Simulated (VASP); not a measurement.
# Ga2SnSe (Cm) in VASP: density of states with PBE

Aim: the density of states of Ga2SnSe with PBE.

Everything below comes from runs of VASP 6.6.1. Logs are shortened: lines on timing, memory, paths and dates and some standing lists are left out, and cuts for length are marked.

## 1. The structure

It takes space group Cm (No. 8, monoclinic). The conventional cell has a = 7.109 Å, b = 3.901 Å, c = 7.368 Å, α = 90.00°, β = 90.16°, γ = 90.00°. Ga (site symmetry m) is surrounded by 3 Se at 2.67 to 2.72 Å and 2 Sn at 3.01 Å. Ga (site symmetry m) has 1 Se at 2.46 Å and 3 Sn at 2.77 to 2.80 Å as nearest neighbours. Sn (site symmetry m) is surrounded by 6 Ga at 2.77 to 3.11 Å. Se (site symmetry m) has 4 Ga at 2.46 to 2.72 Å as nearest neighbours.

The cell was built by a generator and needn't be a form met in nature.

## 2. Density of states, PBE

The input, POSCAR:

```
Ga2SnSe
1.0
    3.5547110000     -1.9504700000      0.0000000000
    3.5547110000      1.9504700000      0.0000000000
   -0.0200440000      0.0000000000      7.3683790000
Ga Sn Se
2 1 1
Direct
    0.6659020000      0.6659020000      0.7710630000
    0.3264100000      0.3264100000      0.2519460000
    0.0041790000      0.0041790000      0.0401830000
    0.3351580000      0.3351580000      0.5859200000
```

The input, INCAR.step1:

```
ALGO     = Fast           # electronic algorithm
EDIFF    = 1E-7           # SCF threshold, eV
ENCUT    = 520            # plane-wave cutoff, eV
GGA      = PE             # functional
ISIF     = 2              # what is computed and relaxed
ISMEAR   = 0              # smearing method
KPAR     = 8            
LASPH    = True           # aspherical terms in the spheres
LCHARG   = True           # write CHGCAR
LREAL    = False          # projectors in reciprocal space
LWAVE    = False          # write WAVECAR
NBANDS   = 31             # bands
NELM     = 80             # most SCF steps
PREC     = Accurate       # precision mode
SIGMA    = 0.1            # smearing width, eV
```

The input, KPOINTS.step1:

```
k-points
0
Gamma
  10 10 6
```

The input, INCAR.step2:

```
ALGO     = Fast           # electronic algorithm
EDIFF    = 1E-7           # SCF threshold, eV
ENCUT    = 520            # plane-wave cutoff, eV
GGA      = PE             # functional
ICHARG   = 11             # starting density
ISIF     = 2              # what is computed and relaxed
ISMEAR   = -5             # smearing method
KPAR     = 8            
LASPH    = True           # aspherical terms in the spheres
LCHARG   = False          # write CHGCAR
LORBIT   = 11             # projections on sites
LREAL    = False          # projectors in reciprocal space
LWAVE    = False          # write WAVECAR
NBANDS   = 31             # bands
NEDOS    = 2001           # points of the DOS
NELM     = 80             # most SCF steps
PREC     = Accurate       # precision mode
SIGMA    = 0.1            # smearing width, eV
```

The input, KPOINTS.step2:

```
k-points
0
Gamma
  15 15 9
```

Potentials or basis: VASP PAW PBE potentials, release 64 (Ga_d, Sn_d, Se).

Command:

```
> cat potpaw_PBE.64/Ga_d/POTCAR potpaw_PBE.64/Sn_d/POTCAR potpaw_PBE.64/Se/POTCAR > POTCAR
> cp INCAR.step1 INCAR
> cp KPOINTS.step1 KPOINTS
> mpirun -np 8 vasp_std > vasp.out
> cp INCAR.step2 INCAR
> cp KPOINTS.step2 KPOINTS
> mpirun -np 8 vasp_std > vasp.out
```

OUTCAR:

```text
EDIFF = 1E-7
   ENCUT = 520
   GGA = PE
   ICHARG = 11
   ISIF = 2
   ISMEAR = -5
   LASPH = True
   LORBIT = 11
   LREAL = False
   NELM = 80
   PREC = Accurate

 ion  position               nearest neighbor table
   1  0.666  0.666  0.771-   4 2.67   4 2.67   4 2.72   3 3.01   3 3.01   3 3.11
   2  0.326  0.326  0.252-   4 2.46   3 2.77   3 2.80   3 2.80
   3  0.004  0.004  0.040-   2 2.77   2 2.80   2 2.80   1 3.01   1 3.01   1 3.11
   4  0.335  0.335  0.586-   2 2.46   1 2.67   1 2.67   1 2.72

  LATTYP: Found a base centered monoclinic cell.
 ALAT       =     7.1094220000
 B/A-ratio  =     0.5487000209
 C/A-ratio  =     1.0364283148
 COS(beta)  =    -0.0027202626

  Lattice vectors:

 A1 = (   3.5547110000,  -1.9504700000,   0.0000000000)
 A2 = (   3.5547110000,   1.9504700000,   0.0000000000)
 A3 = (  -0.0200440000,   0.0000000000,   7.3683790000)

Analysis of symmetry for initial positions (statically):
=====================================================================
 Subroutine PRICEL returns:
 Original cell was already a primitive cell.

 Routine SETGRP: Setting up the symmetry group for a
 base centered monoclinic supercell.

 Subroutine GETGRP returns: Found  2 space group operations
 (whereof  2 operations were pure point group operations)
 out of a pool of  4 trial point group operations.

The static configuration has the point symmetry C_1h.

Analysis of symmetry for dynamics (positions and initial velocities):
=====================================================================
 Subroutine PRICEL returns:
 Original cell was already a primitive cell.

 Routine SETGRP: Setting up the symmetry group for a
 base centered monoclinic supercell.

 Subroutine GETGRP returns: Found  2 space group operations
 (whereof  2 operations were pure point group operations)
 out of a pool of  4 trial point group operations.

The dynamic configuration has the point symmetry C_1h.

 Subroutine INISYM returns: Found  2 space group operations
 (whereof  2 operations are pure point group operations),
 and found     1 'primitive' translations

----------------------------------------------------------------------------------------

                                     Primitive cell

  volume of cell :     102.1752

  direct lattice vectors                    reciprocal lattice vectors
[... 100 lines left out ...]
   ISYM   =      2    0-nonsym 1-usesym 2-fastsym
   POTIM  = 0.5000    time-step for ionic-motion
   TEBEG  =    0.0;   TEEND  =   0.0 temperature during run
   PSTRESS=    0.0 pullay stress
   NELECT =      46.0000    total number of electrons
   NUPDOWN=      -1.0000    fix difference up-down
   EMIN   =  10.00;   EMAX   =-10.00  energy-range for DOS
   EFERMI =   0.00;   METHOD = LEGACY
   ISMEAR =    -5;   SIGMA  =   0.10  broadening in eV -4-tet -1-fermi 0-gaus
   EFERMI_NEDOS =   21; number of points for ismear=-14 and -15
   IALGO  =     68    algorithm
   IMIX   =      4    mixing-type and parameters
     AMIX     =   0.40;   BMIX     =  1.00
     AMIX_MAG =   1.60;   BMIX_MAG =  1.00
  volume/ion in A,a.u.               =      25.54       172.38
  Fermi-wavevector in a.u.,A,eV,Ry     =   1.254716  2.371070 21.419835  1.574313
  Thomas-Fermi vector in A             =   2.388508
   LORBIT       =     11    0 simple, 1 ext, 2 COOP (PROOUT), +10 PAW based schemes
   GGA     = PE    functional components
   LHFCALC =     F    Hartree Fock is set to
   AEXX    =    0.0000 exact exchange contribution
   IVDW    =     0    specifies the selected vdW correction
   LEPSILON=     F    determine dielectric tensor
   LRPA    =     F    only Hartree local field effects (RPA)
 non-spin polarized calculation
 RMM-DIIS sequential band-by-band and
 Fermi weights with tetrahedron method with Bloechl corrections
  energy-cutoff  :      520.00
  volume of cell :      102.18
 maximum number of plane-waves:      2783

 number of electron      46.0000007 magnetization

 Free energy of the ion-electron system (eV)
  ---------------------------------------------------
  ext. energy  EPLUGINS =         0.00000000
  ---------------------------------------------------
  free energy    TOTEN  =       -13.61140711 eV

  energy without entropy =      -13.61140711  energy(sigma->0) =      -13.61140711

 E-fermi :   4.5722     XC(G=0):  -9.5867

 val. band max:        4.6392482197   @ k =  -0.2667  -0.0000   0.4444
 cond. band min:       4.5290644391   @ k =   0.4667   0.2000   0.0000
 fundamental gap:     -0.1101837806
 Fermi energy:         4.5721955538

 k-point     1 :       0.0000    0.0000    0.0000
  band No.  band energies     occupation
      1     -16.7571      2.00000
      2     -16.7516      2.00000
      3     -16.6966      2.00000
      4     -16.6908      2.00000
      5     -16.6780      2.00000
      6     -10.5186      2.00000
[... 805 lines left out ...]
     30      10.4857      0.00000
     31      10.9995      0.00000

 [... further k-points ...]

------------------------ aborting loop because EDIFF is reached ----------------------------------------

  FORCE on cell =-STRESS in cart. coord.  units (eV):
  Direction    XX          YY          ZZ          XY          YZ          ZX
  --------------------------------------------------------------------------------------
  -------------------------------------------------------------------------------------
  Total       -0.0094644     -0.0864851      0.0559607      0.0000000      0.0000000     -0.0785287
  in kB       -0.1484088     -1.3561460      0.8775026      0.0000000      0.0000000     -1.2313839
  external PRESSURE =      -0.2090174 kB  Pullay stress =       0.0000000 kB

 VOLUME and BASIS-vectors are now :
 -----------------------------------------------------------------------------
  energy-cutoff  :      520.00
  volume of cell :      102.18
      direct lattice vectors                 reciprocal lattice vectors
     3.554711000 -1.950470000  0.000000000     0.140658411 -0.256348470  0.000382629
     3.554711000  1.950470000  0.000000000     0.140658411  0.256348470  0.000382629
    -0.020044000  0.000000000  7.368379000     0.000000000  0.000000000  0.135715060

 POSITION                                       TOTAL-FORCE (eV/Angst)
 -----------------------------------------------------------------------------------
      4.71872      0.00000      5.68148         0.021155      0.000000      0.012292
      2.31554      0.00000      1.85643        -0.013000      0.000000      0.021605
      0.02890      0.00000      0.29608        -0.012444      0.000000     -0.037093
      2.37104      0.00000      4.31728         0.004289      0.000000      0.003196
 -----------------------------------------------------------------------------------
    total drift:                                0.000710      0.000000     -0.003073

  FREE ENERGIE OF THE ION-ELECTRON SYSTEM (eV)
  ---------------------------------------------------
  free  energy   TOTEN  =       -13.6114071102 eV

  energy  without entropy=      -13.6114071102  energy(sigma->0) =      -13.61140711

 total charge

# of ion       s       p       d       tot
------------------------------------------
    1        0.988   0.511   9.967  11.467
    2        0.992   0.611   9.953  11.556
    3        1.242   1.022   9.972  12.236
    4        1.472   2.313   0.029   3.814
--------------------------------------------------
tot          4.693   4.457  29.922  39.072
```

OUTCAR.step1:

```text
EDIFF = 1E-7
   ENCUT = 520
   GGA = PE
   ISIF = 2
[... 1050 lines left out ...]
      4.71872      0.00000      5.68148         0.006677      0.000000      0.001247
      2.31554      0.00000      1.85643        -0.005360      0.000000     -0.001384
      0.02890      0.00000      0.29608        -0.007149      0.000000     -0.000858
      2.37104      0.00000      4.31728         0.005832      0.000000      0.000995
 -----------------------------------------------------------------------------------
    total drift:                                0.000409      0.000000      0.000729

  FREE ENERGIE OF THE ION-ELECTRON SYSTEM (eV)
  ---------------------------------------------------
  free  energy   TOTEN  =       -13.6219924705 eV

  energy  without entropy=      -13.6131620300  energy(sigma->0) =      -13.61757725
```

OSZICAR.step1:

```text
N       E                     dE             d eps       ncg     rms          rms(c)
DAV:   1     0.369452957572E+03    0.36945E+03   -0.21628E+04 11022   0.228E+03
DAV:   2     0.381384716859E+02   -0.33131E+03   -0.31933E+03 10890   0.534E+02
DAV:   3    -0.114938620068E+02   -0.49632E+02   -0.48617E+02 12646   0.162E+02
DAV:   4    -0.137014123473E+02   -0.22076E+01   -0.21991E+01 12611   0.367E+01
DAV:   5    -0.137677877723E+02   -0.66375E-01   -0.66359E-01 13897   0.632E+00    0.383E+00
RMM:   6    -0.136350664447E+02    0.13272E+00   -0.22715E-01 15160   0.363E+00    0.224E+00
RMM:   7    -0.136211427331E+02    0.13924E-01   -0.11282E-01 14894   0.197E+00    0.610E-01
RMM:   8    -0.136214102705E+02   -0.26754E-03   -0.20408E-02 15684   0.118E+00    0.119E-01
RMM:   9    -0.136218161099E+02   -0.40584E-03   -0.54435E-03 16933   0.552E-01    0.467E-02
RMM:  10    -0.136219381582E+02   -0.12205E-03   -0.11169E-03 17206   0.266E-01    0.299E-02
RMM:  11    -0.136219826062E+02   -0.44448E-04   -0.33839E-04 17674   0.128E-01    0.758E-03
RMM:  12    -0.136219893110E+02   -0.67049E-05   -0.90481E-05 17499   0.682E-02    0.680E-03
RMM:  13    -0.136219909321E+02   -0.16211E-05   -0.30335E-05 18100   0.411E-02    0.205E-03
RMM:  14    -0.136219920942E+02   -0.11621E-05   -0.13070E-05 18286   0.220E-02    0.899E-04
RMM:  15    -0.136219923638E+02   -0.26958E-06   -0.31364E-06 16162   0.122E-02    0.755E-04
RMM:  16    -0.136219924446E+02   -0.80750E-07   -0.15536E-06 14058   0.731E-03    0.234E-04
RMM:  17    -0.136219924705E+02   -0.25964E-07   -0.43128E-07  9743   0.468E-03
   1 F= -.13621992E+02 E0= -.13617577E+02  d E =-.883044E-02
```

It took 3.5 min on 8 MPI ranks of AMD EPYC 9R45 (Zen 5), shared host; peak memory 1.5 GiB.

Results:

- Valence electrons inside the program's atomic spheres: Ga 11.47, 11.56; Sn 12.24; Se 3.81

Levels at points of the mesh, in eV from the Fermi level:
```
           k point  band 20  band 21  band 22  band 23  band 24  band 25  band 26  band 27
(0.00, 0.00, 0.00)    -1.73    -1.61    -1.19     1.55     2.11     2.38     3.64     4.01
```

States per cell in windows of 1 eV (zero at the Fermi level; states under -8 eV left out):
```
from (eV)  total  Se4_p  Sn3_p  Ga1_p  Ga2_p  Ga1_s  Ga2_s
     -8.0   0.94   0.04   0.02   0.01   0.02   0.08   0.08
     -7.0   1.73   0.20   0.06   0.01   0.02   0.40   0.21
     -6.0   1.26   0.18   0.04   0.03   0.03   0.11   0.21
     -5.0   1.10   0.23   0.05   0.05   0.04   0.05   0.09
     -4.0   1.98   0.47   0.15   0.12   0.09   0.04   0.07
     -3.0   2.57   0.74   0.17   0.16   0.10   0.06   0.08
     -2.0   1.76   0.32   0.25   0.07   0.14   0.05   0.03
     -1.0   1.54   0.13   0.27   0.05   0.16   0.10   0.04
      0.0   1.54   0.12   0.29   0.06   0.16   0.13   0.03
      1.0   1.87   0.16   0.27   0.11   0.13   0.12   0.13
      2.0   1.49   0.10   0.10   0.19   0.11   0.03   0.07
      3.0   2.77   0.19   0.12   0.41   0.32   0.04   0.04
      4.0   2.08   0.13   0.11   0.26   0.22   0.02   0.03
      5.0   2.67   0.14   0.26   0.27   0.21   0.03   0.05
      6.0   2.39   0.11   0.27   0.25   0.17   0.02   0.03
      7.0   1.16   0.08   0.11   0.11   0.09   0.01   0.01
```

Caveat: tetrahedron occupations give inexact forces and stress in metals.
